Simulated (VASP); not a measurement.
Method: MS2 meta-GGA, VASP's PBE PAW potentials (set 64) (plane waves; VASP 6.6.1).

A VASP calculation is set up with these files.

INCAR:
```
! general
SYSTEM  = YN
PREC    = Accurate
ENCUT   = 520
LREAL   = .FALSE.
LASPH   = .TRUE.

! electronic loop
EDIFF   = 1E-7
NELM    = 100
ALGO    = Normal
LMAXMIX = 4
LMIXTAU = .TRUE.

! smearing
ISMEAR  = 0
SIGMA   = 0.05

! functional
METAGGA = MS2

! ions
ISIF    = 2

! output
LWAVE   = .FALSE.
LCHARG  = .FALSE.
```

### KPOINTS
```
Regular mesh
0
G
 9 9 9
```

**POSCAR**
```
YN
3.4527940
  0.0000000000   0.7071067222   0.7071067222
  0.7071067222   0.0000000000   0.7071067222
  0.7071067222   0.7071067222   0.0000000000
Y N
1 1
Cart
  0.0000000000   0.0000000000   0.0000000000
  0.7071067222   0.7071067222   0.7071067222
```

POTCAR, in this order: Y_sv N (PBE.64 set). Program: vasp_std.

The resulting files:

**OSZICAR**
```
       N       E                     dE             d eps       ncg     rms          rms(c)
DAV:   1     0.319588403761E+02    0.31959E+02   -0.83717E+03   840   0.128E+03
DAV:   2    -0.396157620502E+02   -0.71575E+02   -0.65547E+02  1064   0.240E+02
DAV:   3    -0.438445448823E+02   -0.42288E+01   -0.40064E+01  1228   0.477E+01
DAV:   4    -0.439592253972E+02   -0.11468E+00   -0.11421E+00   968   0.679E+00
DAV:   5    -0.439626889745E+02   -0.34636E-02   -0.34617E-02  1168   0.952E-01    0.419E+01
DAV:   6    -0.159456784869E+02    0.28017E+02   -0.66072E+01   992   0.451E+01    0.259E+01
DAV:   7    -0.231649098157E+02   -0.72192E+01   -0.13376E+01  1056   0.238E+01    0.220E+01
DAV:   8    -0.167759512426E+02    0.63890E+01   -0.18848E+01  1448   0.255E+01    0.161E+01
DAV:   9    -0.167914312341E+02   -0.15480E-01   -0.80239E-01  1076   0.869E+00    0.157E+01
DAV:  10    -0.209269691162E+02   -0.41355E+01   -0.32899E+01  1104   0.292E+01    0.114E+01
DAV:  11    -0.204712693318E+02    0.45570E+00   -0.28853E+00  1048   0.147E+01    0.387E+00
DAV:  12    -0.207263103310E+02   -0.25504E+00   -0.25164E-01  1036   0.607E+00    0.288E+00
DAV:  13    -0.208212784355E+02   -0.94968E-01   -0.85157E-02  1308   0.159E+00    0.410E+00
DAV:  14    -0.207406589890E+02    0.80619E-01   -0.63345E-02  1164   0.257E+00    0.247E+00
DAV:  15    -0.207247500669E+02    0.15909E-01   -0.88605E-03   992   0.108E+00    0.180E+00
DAV:  16    -0.206960816527E+02    0.28668E-01   -0.76639E-02  1272   0.157E+00    0.398E-01
DAV:  17    -0.206961455396E+02   -0.63887E-04   -0.18183E-03   880   0.500E-01    0.287E-01
DAV:  18    -0.206964221300E+02   -0.27659E-03   -0.53962E-04   952   0.278E-01    0.169E-01
DAV:  19    -0.206963609092E+02    0.61221E-04   -0.29960E-04  1192   0.164E-01    0.723E-02
DAV:  20    -0.206963108269E+02    0.50082E-04   -0.27467E-04  1232   0.209E-01    0.375E-02
DAV:  21    -0.206963133743E+02   -0.25473E-05   -0.20621E-05  1120   0.483E-02    0.238E-02
DAV:  22    -0.206962953569E+02    0.18017E-04   -0.31948E-05  1148   0.487E-02    0.853E-03
DAV:  23    -0.206962976665E+02   -0.23096E-05   -0.20026E-05  1288   0.280E-02    0.711E-03
DAV:  24    -0.206962950342E+02    0.26323E-05   -0.31246E-06  1260   0.124E-02    0.200E-03
DAV:  25    -0.206962950623E+02   -0.28028E-07   -0.67104E-07  1180   0.500E-03
   1 F= -.20696295E+02 E0= -.20696295E+02  d E =-.845508E-11
```

OUTCAR:
```
------------------------ aborting loop because EDIFF is reached ----------------------------------------
  FORCE on cell =-STRESS in cart. coord.  units (eV):
  Direction    XX          YY          ZZ          XY          YZ          ZX
  --------------------------------------------------------------------------------------
  Total        0.0076264      0.0076264      0.0076264      0.0000000      0.0000000     -0.0000000
  in kB        0.4197925      0.4197925      0.4197925      0.0000000      0.0000000     -0.0000000
  external PRESSURE =       0.4197925 kB  Pullay stress =       0.0000000 kB
  volume of cell :       29.11
      direct lattice vectors                 reciprocal lattice vectors
     0.000000000  2.441493848  2.441493848    -0.204792652  0.204792652  0.204792652
     2.441493848  0.000000000  2.441493848     0.204792652 -0.204792652  0.204792652
     2.441493848  2.441493848  0.000000000     0.204792652  0.204792652 -0.204792652
 POSITION                                       TOTAL-FORCE (eV/Angst)
 -----------------------------------------------------------------------------------
      0.00000      0.00000      0.00000        -0.000000      0.000000     -0.000000
      2.44149      2.44149      2.44149         0.000000     -0.000000      0.000000
 -----------------------------------------------------------------------------------
    total drift:                                0.000000      0.000000      0.000000
  FREE ENERGIE OF THE ION-ELECTRON SYSTEM (eV)
  ---------------------------------------------------
  free  energy   TOTEN  =       -20.6962950623 eV

  energy  without entropy=      -20.6962950623  energy(sigma->0) =      -20.69629506
```
(Selected blocks of OUTCAR.)

The compound is YN in the rock salt structure. It was relaxed first.
